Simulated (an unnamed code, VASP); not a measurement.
# Nb2Al (Nb-Al-Nb stack, (100) layers) in two plane-wave programs, part 2 of 2

Wanted: the spread between two codes on one cell, functional and k mesh. The cell is taken from a series of runs on this material, whose earlier steps may have relaxed, scaled, displaced or heated it; both programs get it as it stands.

VASP 6.6.1 and the unnamed code.

So far: Set-up; VASP: zone-centre phonons, LDA.

## 3. The unnamed code: zone-centre phonons, LDA

Level of this step: the unnamed code beside VASP: Kohn-Sham DFT, plane waves, LDA (unnamed code).

The unnamed code runs on its PAW soft_1 files.

The same cell, functional (in two slightly different forms), mesh and smearing now go to the unnamed code, which takes its cutoff from its data sets.

Contents of input.yaml:

```yaml
crystal:
  lattice:
    - [2.6816017585, 0.0, 0.0]
    - [0.0, 2.6816017585, 0.0]
    - [0.0, 0.0, 31.9000003]
  atoms:
    - { symbol: Nb, position: [0.0, 0.0, 0.1718818919] }
    - { symbol: Al, position: [0.5, 0.5, 0.2358934147] }
    - { symbol: Nb, position: [0.0, 0.0, 0.2999049375] }
  periodic: [true, true, false]
kpoints:
  mp_grid: { grid: [16, 16, 1] }
hamiltonian:
  xc: lda
  pseudopotentials: { kind: paw, paw: { folder: soft_1 }, xc_functional: pbe }
scf:
  occupations: { method: fermi_dirac, width: 0.1 }
output:
  eigenvalues: true
phonons:
  method: dfpt
  qpoints:
    - [0, 0, 0]
    - [0.0, 0.0625, 0.0]
    - [0.0, 0.1875, 0.0]
    - [0.0, 0.3125, 0.0]
    - [0.0, 0.4375, 0.0]
```

Launch:

```
$ dft run input.yaml --threads 4 --pin off --max-ram 12288MiB --backend cpu --events-out ev --progress --plain --runs-dir out
```

Numbers of over 12 decimals in the logs are rounded to 6 here.

The program printed:

```text
Warning: crystal.symmetry: narrowed to the stabiliser of the run's FFT grids — unitary ops 16 → 8. A phonons.method: dfpt run fills in the rows of the dynamical matrix that it does not solve by its symmetry operations, which is exact only for operations that map its FFT grids onto themselves: filled in by any other, the frequencies could depend on the order in which like atoms are typed, or, by more than the grids' own error, on where the crystal sits among the grids' points. Excluded: 8 operations. The run can therefore solve more perturbations, solve them on more k-points, or both, and cost more. [rest of the remark cut]
Engine: dft, aarch64-unknown-linux-gnu
Pseudopotentials: kind: paw
Pseudopotential: Nb, paw, valence charge 13, recommended cutoff 420 eV (normal), soft_1/Nb.paw
Pseudopotential: Al, paw, valence charge 3, recommended cutoff 420 eV (normal), soft_1/Al.paw
Functional definition: SPW92
  exchange = slater_x
  correlation = pw_c
Crystal: 3 atoms, lattice volume = 229.393 Å³
Basis set: ecut = 420 eV, 4519 PW (Γ), exchange–correlation on 36×36×432 points (8 copies of the dense FFT grid, shifted against one another)
Bands: 19, of which v1, the nominal top of the filled ones, is band 15 counted from 1 (14 counted from 0)
Symmetry: 16 space group operations
k-points: 45 of 256 (irreducible under 8 space group operations)
Non-local potential: Nb, projectors of the file, l = 0: 3, l = 1: 2, l = 2: 2, l = 3: 1
Non-local potential: Al, projectors of the file, l = 0: 2, l = 1: 2, l = 2: 1
PAW form: soft (Blöchl's): semilocal exchange-correlation on the pseudo side does not see the compensation charge
PAW frozen core: Nb, regenerated for the run's functional, and the local potential with it (the file was generated under x = pbe(κ = 0.804, μ = 0.219515), c = pbe(β = 0.066725))
PAW frozen core: Al, regenerated for the run's functional, and the local potential with it (the file was generated under x = pbe(κ = 0.804, μ = 0.219515), c = pbe(β = 0.066725))
PAW one-centre angular grid: Nb, 590 points (default); XC on 64 Gauss nodes
PAW one-centre angular grid: Al, 110 points (default); XC on 64 Gauss nodes
Initial density: superposition of atomic densities (neutral atoms: chi_scale 0, normalization atom)
Initial wavefunctions: pseudopotential atomic-orbital guess
Functional: x = slater, c = lda
SCF iter   1: F=—  HF=-9398.603904 eV  |F-HF|=—  |Δ(HF+E_count)|=         —  Δρ=3.90e-2  dr2=1.67e1  ethr=3.10e-3  ⟨swp⟩=13.4  Hψ=7697  notcnv=0
preconditioner: auto → LDOS  [metal: Δε(μ)=0.041 eV  Ē_g=5.049 eV  σ=0.100 eV  W_gap=0.10  n_scr=18 (ndim 8)  ℏωp=8.8 eV  f_vac=0.706  D(μ)=2.62/eV (n_scr^D=14)  β→1.0]
SCF iter   2: F=—  HF=-9397.420278 eV  |F-HF|=—  |Δ(HF+E_count)|=    1.18e0  Δρ=2.88e-2  dr2=1.01e1  ethr=3.10e-3  ⟨swp⟩=5.4  Hψ=3098  notcnv=0  defer=1
SCF iter   3: F=—  HF=-9396.019958 eV  |F-HF|=—  |Δ(HF+E_count)|=    1.40e0  Δρ=4.84e-3  dr2=8.72e-2  ethr=3.10e-3  ⟨swp⟩=4.9  Hψ=2796  notcnv=0
SCF iter   4: F=—  HF=-9396.005553 eV  |F-HF|=—  |Δ(HF+E_count)|=   1.44e-2  Δρ=1.36e-3  dr2=5.50e-3  ethr=3.01e-4  ⟨swp⟩=3.8  Hψ=2559  notcnv=0
SCF iter   5: F=—  HF=-9396.004823 eV  |F-HF|=—  |Δ(HF+E_count)|=   7.30e-4  Δρ=3.60e-4  dr2=3.87e-4  ethr=1.90e-5  ⟨swp⟩=4.0  Hψ=2083  notcnv=0
SCF iter   6: F=—  HF=-9396.004902 eV  |F-HF|=—  |Δ(HF+E_count)|=   7.93e-5  Δρ=1.00e-4  dr2=4.36e-5  ethr=1.34e-6  ⟨swp⟩=3.5  Hψ=1876  notcnv=0
SCF iter   7: F=—  HF=-9396.004892 eV  |F-HF|=—  |Δ(HF+E_count)|=   1.00e-5  Δρ=2.13e-5  dr2=2.21e-6  ethr=1.50e-7  ⟨swp⟩=3.6  Hψ=1810  notcnv=0
SCF iter   8: F=—  HF=-9396.005002 eV  |F-HF|=—  |Δ(HF+E_count)|=   1.10e-4  Δρ=5.05e-6  dr2=2.68e-7  ethr=7.62e-9  ⟨swp⟩=3.9  Hψ=1996  notcnv=0
SCF iter   9: F=—  HF=-9396.005002 eV  |F-HF|=—  |Δ(HF+E_count)|=   1.38e-7  Δρ=1.82e-6  dr2=7.97e-9  ethr=9.25e-10  ⟨swp⟩=3.3  Hψ=1506  notcnv=0
SCF iter  10: F=—  HF=-9396.005002 eV  |F-HF|=—  |Δ(HF+E_count)|=   1.08e-8  Δρ=4.25e-7  dr2=3.08e-10  ethr=2.75e-11  ⟨swp⟩=4.3  Hψ=2100  notcnv=0
SCF iter  11: F=—  HF=-9396.005002 eV  |F-HF|=—  |Δ(HF+E_count)|=   4.85e-9  Δρ=9.54e-8  dr2=2.86e-11  ethr=1.06e-12  ⟨swp⟩=4.0  Hψ=1970  notcnv=0
SCF iter  12: F=-9396.005002 eV  HF=-9396.005002 eV  |F-HF|=1.82e-11  |Δ(HF+E_count)|=  3.87e-10  Δρ=1.25e-8  dr2=6.03e-13  ethr=1.00e-12  ⟨swp⟩=14.0  Hψ=7260  notcnv=0
SCF 1 converged in 12 iterations: F = -9396.005002 eV  dr2 = 6.03e-13
  greatest PAW one-centre occupation: 0.997 electrons in one spin orbital (limit 2), on the Nb atom at site 2 (counted from 0), in its partial waves of l = 0
NSCF: frozen V_eff on 45 k-points
WARN: eigensolver did not converge in 2 slots of this pass, the one above among them; of largest residual over every band (k=1): 1 band(s) unlocked (lowest unlocked band 18, counted from 0; max residual 4.92e-4 eV among the unlocked bands, 4.92e-4 eV over every band); of lowest unlocked band (k=1): band 18
NSCF: frozen V_eff on 81 k-points
DFPT response loops at q = (0, 0, 0) (fractional): preconditioner auto → none (partly filled bands, converged f_vac=0.709); β = 0.50; Broyden in place of MSR1
NSCF: frozen V_eff on 288 k-points
DFPT response loops at q = (0, 0.0625, 0) (fractional): mixed as the last ones told, above
NSCF: frozen V_eff on 288 k-points
DFPT response loops at q = (0, 0.1875, 0) (fractional): mixed as the last ones told, above
NSCF: frozen V_eff on 288 k-points
DFPT response loops at q = (0, 0.3125, 0) (fractional): mixed as the last ones told, above
NSCF: frozen V_eff on 288 k-points
DFPT response loops at q = (0, 0.4375, 0) (fractional): mixed as the last ones told, above
SCF converged after 12 iterations
Free energy (F): -9396.005002 eV
Harris-Foulkes:  -9396.005002 eV  (|F-HF|=1.82e-11)
Internal energy: -9395.879815 eV  (E = F + TS)
E sigma→0 (E₀):  -9395.942408 eV
Entropy (-TS):   -0.125187 eV (-41.729 meV/atom)
Fermi energy:    -5.213154 eV
--- Per-component energies (eV) ---
  E_band       = -767.925541
  E_kinetic    = 773.825668
  E_local      = -61887.231218  (includes V_loc(G=0)·N_el)
  E_nonlocal   = 213.707367
  E_hartree    = 30404.644250
  E_xc         = -366.463010
  E_vxc        = -429.695618  (∫ρ·V_xc dr)
  E_paw        = -6394.412509  (= ΣΔE_a)
  E_vpaw       = -247.820344  (= ΣTr[D̂ρ^β])
  E_aug_tail   = 0.000077  (compensation charges beyond the density's cutoff)
  E_ewald      = 27859.142456
  E_core_change = 0.907104  (= ΣΔE_core)
  E_smearing   = -0.125187  (= −TS)
  E_closure    = 0.000000  (closes the sum)
  Σ components = -9396.005002   (vs F -9396.005002, Δ=0.00e0)
--- Band table (eV; the first three rows and the last of 45) ---
  k-point 0: bands = [... 11 lower, -7.9542, -7.8770, -6.0848, -5.4607, -4.7895, -2.4392, -2.4392, -2.1087]
  k-point 1: bands = [... 11 lower, -7.8443, -7.7677, -6.0263, -5.4821, -4.9278, -2.6711, -2.4127, -2.0907]
  k-point 2: bands = [... 11 lower, -7.4661, -7.4486, -5.8467, -5.6071, -5.2976, -3.1232, -2.3369, -2.0153]
  k-point 44: bands = [... 11 lower, -7.9266, -6.3376, -6.3376, -5.2406, -2.6514, -2.0278, -2.0278, -1.4876]
--- Phonons (Γ-DFPT): 6 representative perturbations + reference (Σ response iterations 33) ---
  ASR residual: 1.273e-3 → 0.000e0 eV/Å²; symmetrization residual: 3.382e-6 eV/Å²
  The last average, over the group as it would stand without the narrowing to the FFT grids, took up to 1.850e-7 eV/Å² of the zone centre's force constants
  ASR residual per site (eV/Å²): 1.27e-3 1.02e-5 1.27e-3
  Γ frequencies (cm⁻¹): 0.00 0.00 0.00 96.31 96.31 121.50 236.16 236.16 342.18
  non-analytic LO–TO correction: not included (Born effective charges unavailable; polar crystals: no LO–TO splitting at Γ)
--- Phonons (arbitrary-q DFPT): 5 explicit q-points ---
  q = [0, 0, 0] (of the zone-centre solve; hermiticity 6.67e-7, symmetrization 7.51e-13, taken by the last average 1.82e-8): -0.00 0.00 0.00 96.31 96.31 121.50 236.16 236.16 342.18
  q = [0, 0.0625, 0] (9 solved perturbations on 144 of 256 k-point pairs; hermiticity 5.69e-7, symmetrization 1.92e-9, taken by the last average 2.15e-8): -14.37 10.27 44.78 94.80 106.15 119.56 235.28 241.03 343.28
  q = [0, 0.1875, 0] (9 solved perturbations on 144 of 256 k-point pairs; hermiticity 2.04e-6, symmetrization 3.89e-9, taken by the last average 9.97e-8): -20.87 58.79 82.05 86.51 144.65 144.69 229.07 279.43 350.64
  q = [0, 0.3125, 0] (9 solved perturbations on 144 of 256 k-point pairs; hermiticity 5.03e-7, symmetrization 3.18e-9, taken by the last average 2.05e-8): -25.50 67.71 84.15 109.79 166.61 182.49 222.35 337.03 350.02
  q = [0, 0.4375, 0] (9 solved perturbations on 144 of 256 k-point pairs; hermiticity 4.39e-7, symmetrization 2.62e-9, taken by the last average 4.83e-8): -34.13 65.49 69.20 121.12 194.44 211.89 218.29 344.55 375.95
  sum rule: each row above includes the acoustic sum rule's correction from the zone centre's row sums; it moved no ω² by more than (1.93 cm⁻¹)²
```

It took 9.7 min on 4 threads of Arm Neoverse V2, shared host; peak memory 1.7 GiB.

In the SCF lines HF is the Harris–Foulkes energy and dr2 the Hartree energy of the density residual, in eV; the loop may stop once dr2 is under the threshold and the program's other checks hold. Hψ counts applications of the Hamiltonian.

## 4. Side by side

Known differences besides the potentials themselves: the unnamed code cuts the interaction across the vacuum, VASP repeats the sheet without a dipole correction; the cutoff is 420 eV in the unnamed code and 500 eV in VASP; VASP's log shows a relativistic correction to its local exchange, the unnamed code's none. Total energies have different zeros and are not compared.

Both answers:

| quantity | unnamed code | VASP | difference |
| --- | --- | --- | --- |
| optical mode 1 to 2 (cm⁻¹) | 96.3 | 97.1 | -0.82 % |
| optical mode 3 (cm⁻¹) | 121.5 | 122.0 | -0.38 % |
| optical mode 4 to 5 (cm⁻¹) | 236.2 | 236.7 | -0.23 % |
| optical mode 6 (cm⁻¹) | 342.2 | 343.2 | -0.30 % |

Modes are paired by rising frequency, not by their patterns, so a pair may set unlike modes beside each other; they are those without the splitting of longitudinal modes. Where the cell holds vacuum, a pressure given here is an average over it and none of the material.

## 5. Outcome

```
r.m.s. difference of the optical zone-centre modes, each program's sorted by frequency (zone-centre phonons, LDA) : 0.72 cm⁻¹
difference in optical mode 1 to 2 (zone-centre phonons, LDA)                                                      : -0.8 %
```

The r.m.s. difference of the optical zone-centre modes, each program's sorted by frequency is 0.72 cm⁻¹ (zone-centre phonons, LDA). Among the rows given in per cent, the largest difference of the zone-centre phonons, LDA pair is in optical mode 1 to 2, -0.8 %. How closely two codes agree says nothing of how well the functional describes the real material.

[Lines on the potential files, build, host, timing and source positions are cut from VASP's logs without a mark.]

[Logs are printed without paths, hosts, clocks, repeated set-up lines and the standing remarks that a program may print on its own settings, such as how far it seeks lower states.]

[Hosts, paths, dates, database ids (printed as entryN), source tags and the programs' standing remarks are cut or masked in the printed files.]

[VASP runs that did not converge can be left out without a line of their own.]
